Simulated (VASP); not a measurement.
Calculation: LDA (Ceperley-Alder, Perdew-Zunger), VASP's LDA PAW potentials (set 64) (plane waves; VASP 6.6.1).

VASP ran on this input.

**INCAR**
```
! general
SYSTEM  = HgO
PREC    = Accurate
ENCUT   = 520
LREAL   = .FALSE.
LASPH   = .TRUE.

! electronic loop
EDIFF   = 1E-7
NELM    = 100
ALGO    = Normal
LMAXMIX = 6

! smearing
ISMEAR  = -5

! ions
ISIF    = 2

! output
LWAVE   = .FALSE.
LCHARG  = .TRUE.
LORBIT  = 11
NEDOS   = 601

! other
LEFG    = .TRUE.
```

### KPOINTS
```
Automatic mesh
0
Gamma
  8 8 3
0 0 0
```

POSCAR:
```
HgO
1.0
  3.5174985902   0.0000000000   0.0000000000
 -1.7587492950   3.0462429766   0.0000000000
  0.0000000000   0.0000000000   8.5565596956
Hg O
3 3
Cartesian
  0.4643011889   0.8041932067   4.2782798478
  2.5888962126   0.0000000000   7.1304635608
  2.2230504840   2.2420497699   1.4260961348
  0.9038400313   1.5654967737   0.0000000000
 -0.0489307673   3.0462429766   2.8521837130
 -0.8549092638   1.4807462029   5.7043759826
```

POTCAR, in this order: Hg O (LDA.64 set). Program: vasp_std.

What VASP printed:

**OSZICAR**
```
       N       E                     dE             d eps       ncg     rms          rms(c)
DAV:   1     0.484555330058E+03    0.48456E+03   -0.29045E+04  1600   0.167E+03
DAV:   2     0.398905392969E+01   -0.48057E+03   -0.46775E+03  1760   0.439E+02
DAV:   3    -0.265641069146E+02   -0.30553E+02   -0.30314E+02  1944   0.114E+02
DAV:   4    -0.269107840128E+02   -0.34668E+00   -0.34647E+00  1648   0.132E+01
DAV:   5    -0.269135684630E+02   -0.27845E-02   -0.27841E-02  1888   0.107E+00    0.249E+01
DAV:   6    -0.220999675081E+02    0.48136E+01   -0.25722E+01  2376   0.538E+01    0.180E+01
DAV:   7    -0.219073084508E+02    0.19266E+00   -0.29184E+00  1600   0.142E+01    0.106E+01
DAV:   8    -0.218832471243E+02    0.24061E-01   -0.11875E+00  1752   0.679E+00    0.206E+00
DAV:   9    -0.218081450493E+02    0.75102E-01   -0.32502E-01  2192   0.442E+00    0.378E-01
DAV:  10    -0.218099657755E+02   -0.18207E-02   -0.27519E-02  1664   0.113E+00    0.170E-01
DAV:  11    -0.218098931029E+02    0.72673E-04   -0.76255E-04  1920   0.201E-01    0.826E-02
DAV:  12    -0.218098732313E+02    0.19872E-04   -0.20233E-04  1656   0.868E-02    0.191E-02
DAV:  13    -0.218098723811E+02    0.85027E-06   -0.16714E-05  1904   0.256E-02    0.475E-03
DAV:  14    -0.218098724166E+02   -0.35547E-07   -0.12699E-06  1592   0.718E-03    0.128E-03
DAV:  15    -0.218098724141E+02    0.24975E-08   -0.24782E-08   872   0.122E-03
   1 F= -.21809872E+02 E0= -.21809872E+02  d E =0.000000E+00
```

**OUTCAR**
```
------------------------ aborting loop because EDIFF is reached ----------------------------------------
  FORCE on cell =-STRESS in cart. coord.  units (eV):
  Direction    XX          YY          ZZ          XY          YZ          ZX
  --------------------------------------------------------------------------------------
  Total        0.0164639      0.0164639      0.1038111      0.0000000      0.0000000      0.0000000
  in kB        0.2877034      0.2877034      1.8140808      0.0000000      0.0000000      0.0000000
  external PRESSURE =       0.7964959 kB  Pullay stress =       0.0000000 kB
  volume of cell :       91.68
      direct lattice vectors                 reciprocal lattice vectors
     3.517498590  0.000000000  0.000000000     0.284292936  0.164136611  0.000000000
    -1.758749295  3.046242977  0.000000000     0.000000000  0.328273223  0.000000000
     0.000000000  0.000000000  8.556559696     0.000000000  0.000000000  0.116869400
  FREE ENERGIE OF THE ION-ELECTRON SYSTEM (eV)
  ---------------------------------------------------
  free  energy   TOTEN  =       -21.8098724141 eV

  energy  without entropy=      -21.8098724141  energy(sigma->0) =      -21.80987241

 total charge

# of ion       s       p       d       tot
------------------------------------------
    1        0.715   0.350   9.396  10.461
    2        0.715   0.350   9.396  10.461
    3        0.715   0.350   9.396  10.461
    4        1.573   3.300   0.000   4.873
    5        1.573   3.300   0.000   4.873
    6        1.573   3.300   0.000   4.873
--------------------------------------------------
tot          6.864  10.951  28.189  46.004

 Electric field gradients after diagonalization (V/A^2)
 (convention: |V_zz| > |V_xx| > |V_yy|)
----------------------------------------------------------------------
 ion       V_xx      V_yy      V_zz     asymmetry (V_yy - V_xx)/ V_zz
----------------------------------------------------------------------
   1     354.674   282.771  -637.445       0.113
   2     354.673   282.771  -637.444       0.113
   3     354.673   282.771  -637.444       0.113
   4      74.420    32.134  -106.554       0.397
   5      74.422    32.131  -106.552       0.397
   6      74.421    32.130  -106.552       0.397
```
(Selected blocks of OUTCAR.)

The structure comes from a computed database's HgO entry (P3_121); how it stands against other phases isn't given here. It was relaxed first, which changed the volume by -8 %.
